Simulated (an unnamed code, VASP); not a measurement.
# WSe2 (2H-WSe2 3 layers, 2H (AA')): VASP beside the unnamed code, part 2 of 2

One calculation is typed for both programs; each brings its own data sets. How far apart do they land? The cell is taken from a series of runs on this material, whose earlier steps may have relaxed, scaled, displaced or heated it; both programs get it as it stands.

VASP 6.6.1 and the unnamed code.

So far: Set-up; the unnamed code: single point, PBE with D3(BJ); VASP: single point, PBE with D3(BJ).

**3. VASP: single point, PBE with D3(BJ) (continued)**

Level of this step: PBE with D3(BJ), no spin polarisation; plane waves and PAW (Se, W) (VASP).

Numbers of over 12 decimals in the logs are rounded to 6 here.

Parts of OUTCAR (step 3):

```text
ion  position               nearest neighbor table
   1  0.333  0.667  0.263-   7 2.54   7 2.54   7 2.54
   2  0.333  0.667  0.362-   7 2.54   7 2.54   7 2.54
   3  0.000  0.000  0.451-   8 2.53   8 2.53   8 2.53
   4  0.000  0.000  0.549-   8 2.53   8 2.53   8 2.53
   5  0.333  0.667  0.638-   9 2.54   9 2.54   9 2.54
   6  0.333  0.667  0.737-   9 2.54   9 2.54   9 2.54
   7  0.000  0.000  0.313-   2 2.54   2 2.54   2 2.54   1 2.54   1 2.54   1 2.54
   8  0.333  0.667  0.500-   3 2.53   4 2.53   3 2.53   4 2.53   3 2.53   4 2.53
   9  0.000  0.000  0.687-   5 2.54   5 2.54   5 2.54   6 2.54   6 2.54   6 2.54

  LATTYP: Found a hexagonal cell.
 ALAT       =     3.2812180960
 C/A-ratio  =    10.4138928941

 Subroutine GETGRP returns: Found 12 space group operations
 (whereof 12 operations were pure point group operations)

The static configuration has the point symmetry D_3h.

 Found     37 irreducible k-points:

   k-points           NKPTS =     37   k-points in BZ     NKDIM =     37   number of bands    NBANDS=     36

   dimension x,y,z NGX =    24 NGY =   24 NGZ =  256
   dimension x,y,z NGXF=    48 NGYF=   48 NGZF=  512

   ENCUT  =  520.0 eV  38.22 Ry    6.18 a.u.   6.10  6.10 63.53*2*pi/ulx,y,z

   NELECT =      54.0000    total number of electrons

 k-points in reciprocal lattice and weights: Automatic mesh
   0.00000000  0.00000000  0.00000000       0.003
   0.05555556 -0.00000000  0.00000000       0.019
   0.11111111 -0.00000000  0.00000000       0.019
   0.16666667 -0.00000000  0.00000000       0.019
   0.22222222 -0.00000000  0.00000000       0.019
   0.27777778  0.00000000  0.00000000       0.019
   0.33333333 -0.00000000  0.00000000       0.019
   0.38888889 -0.00000000  0.00000000       0.019
   0.44444444 -0.00000000  0.00000000       0.019
[...]
0.33333333  0.27777778  0.00000000       0.037
   0.33333333  0.33333333  0.00000000       0.006

 dipolmoment           0.000000      0.000000      0.000000 electrons x Angstroem

 average (electrostatic) potential at core
       1 -57.5506       2 -57.5733       3 -57.5827       4 -57.5827       5 -57.5733
       6 -57.5506       7 -45.0276       8 -45.0293       9 -45.0276

 E-fermi :   1.4818

 k-point     1 :       0.0000    0.0000    0.0000
  band No.  band energies     occupation
    ...
     23      -0.4450      2.00000
     24      -0.4450      2.00000
     25       0.0207      2.00000
     26       0.6621      2.00000
     27       0.9315      2.00000
     28       3.6488      0.00000
     29       3.6488      0.00000
     30       3.6664      0.00000
     31       3.6664      0.00000
     32       3.7144      0.00000
    ...

 k-point     2 :       0.0556   -0.0000    0.0000
  band No.  band energies     occupation
    ...
     23      -0.4681      2.00000
     24      -0.3229      2.00000
     25       0.0314      2.00000
     26       0.6346      2.00000
     27       0.8631      2.00000
     28       3.5581      0.00000
     29       3.5699      0.00000
     30       3.5855      0.00000
     31       3.6222      0.00000
     32       3.6509      0.00000
    ...

 k-point     3 :       0.1111   -0.0000    0.0000
  band No.  band energies     occupation
    ...
     23      -0.5205      2.00000
     24      -0.2455      2.00000
     25       0.0339      2.00000
     26       0.5039      2.00000
     27       0.6467      2.00000
     28       3.1550      0.00000
     29       3.2280      0.00000
     30       3.3186      0.00000
     31       3.3453      0.00000
     32       3.4649      0.00000
    ...

 Edisp (eV)   -3.84486

  Total      -0.49366    -0.49366    -0.49844     0.00000     0.00000    -0.00000
  in kB      -2.48249    -2.48249    -2.50652     0.00000     0.00000    -0.00000
  external pressure =       -2.49 kB  Pullay stress =        0.00 kB

  energy-cutoff  :      520.00
  volume of cell :      318.60
      direct lattice vectors                 reciprocal lattice vectors
     3.281218096  0.000000000  0.000000000     0.304764868  0.175956079  0.000000000
    -1.640609048  2.841618227  0.000000000     0.000000000  0.351912157  0.000000000
     0.000000000  0.000000000 34.170253814     0.000000000  0.000000000  0.029265220

 POSITION                                       TOTAL-FORCE (eV/Angst)
 -----------------------------------------------------------------------------------
     -0.00000      1.89441      9.00000        -0.000000     -0.000000      0.044471
     -0.00000      1.89441     12.37011         0.000000     -0.000000     -0.042562
      0.00000      0.00000     15.40149        -0.000000     -0.000000      0.042104
      0.00000      0.00000     18.76876        -0.000000      0.000000     -0.042104
     -0.00000      1.89441     21.80014         0.000000     -0.000000      0.042562
     -0.00000      1.89441     25.17025         0.000000     -0.000000     -0.044471
      0.00000      0.00000     10.68540         0.000000     -0.000000     -0.000745
     -0.00000      1.89441     17.08513        -0.000000     -0.000000     -0.000000
      0.00000      0.00000     23.48486         0.000000     -0.000000      0.000745
 -----------------------------------------------------------------------------------
    total drift:                                0.000000     -0.000000     -0.000000

  FREE ENERGIE OF THE ION-ELECTRON SYSTEM (eV)
  ---------------------------------------------------
  free  energy   TOTEN  =       -68.7162760768 eV

  energy  without entropy=      -68.7162760767  energy(sigma->0) =      -68.71627608

 vacuum level on the upper side and lower side of the slab         5.771         5.771

 total charge
# of ion       s       p       d       tot
------------------------------------------
    1        1.475   2.351   0.068   3.894
    2        1.477   2.349   0.070   3.897
    3        1.477   2.349   0.071   3.897
    4        1.477   2.349   0.071   3.897
    5        1.477   2.349   0.070   3.897
    6        1.475   2.351   0.068   3.894
    7        0.537   0.621   4.181   5.339
    8        0.538   0.621   4.185   5.344
    9        0.537   0.621   4.181   5.339
--------------------------------------------------
tot         10.471  15.962  12.965  39.398

[... 3 further parts left out ...]
```

This run has no spin polarisation, so a moment on W, if there is one, isn't seen. The data set W keeps the semicore shell frozen, which is cheaper and a little less accurate.

**4. Comparison**

Known differences besides the potentials themselves: the data sets hold 138 valence electrons in the unnamed code (on its default PAW (the set named soft_2) files) and 54 in VASP; the cutoff is 420 eV in the unnamed code and 520 eV in VASP. Total energies have different zeros and are not compared.

Compared:

| quantity | unnamed code | VASP | difference |
| --- | --- | --- | --- |
| gap on the k mesh (eV) | 1.100 | 1.101 | -0.001 |

A gap on the mesh is an upper bound, since the band edges may lie between its points; neither run holds spin-orbit coupling, which can move the band edges of a compound of W. Where the cell holds vacuum, a pressure given here is an average over it and none of the material.

**5. What came out**

```
difference in gap on the k mesh (single point, PBE with D3(BJ)) : -0.0011 eV
```

The difference in gap on the k mesh is -0.0011 eV (single point, PBE with D3(BJ)), within the 0.08 eV picked in this series as the mark of a large difference. The data sets hold unlike numbers of valence electrons (138 in the unnamed code and 54 in VASP), so part of the differences may come from the potentials. Such differences can come from data sets, numerical settings and the points named under the comparisons, not from the functional's error against experiment.

Run times and hardware (WSe2, 9 atoms, k-mesh 18×18×1), on shared hosts:

| program | run | level | cutoff | hardware | wall time |
| --- | --- | --- | --- | --- | --- |
| VASP | SCF | PBE+D3(BJ) | 520 eV | 2 MPI ranks of Intel Xeon Platinum 8259CL at 2.50GHz (Skylake/Cascade Lake) | not given |
| unnamed code | SCF, bands and DOS | PBE-D3(BJ) | 420 eV | 4 threads of Arm Neoverse V1 | 70 s |

[Lines on the potential files, build, host, timing and source positions are cut from VASP's logs without a mark.]

[Logs are printed without paths, hosts, clocks, repeated set-up lines and the standing remarks that a program may print on its own settings, such as how far it seeks lower states.]

[Hosts, paths, dates, database ids (printed as entryN), source tags and the programs' standing remarks are cut or masked in the printed files.]

[VASP runs that did not converge can be left out without a line of their own.]
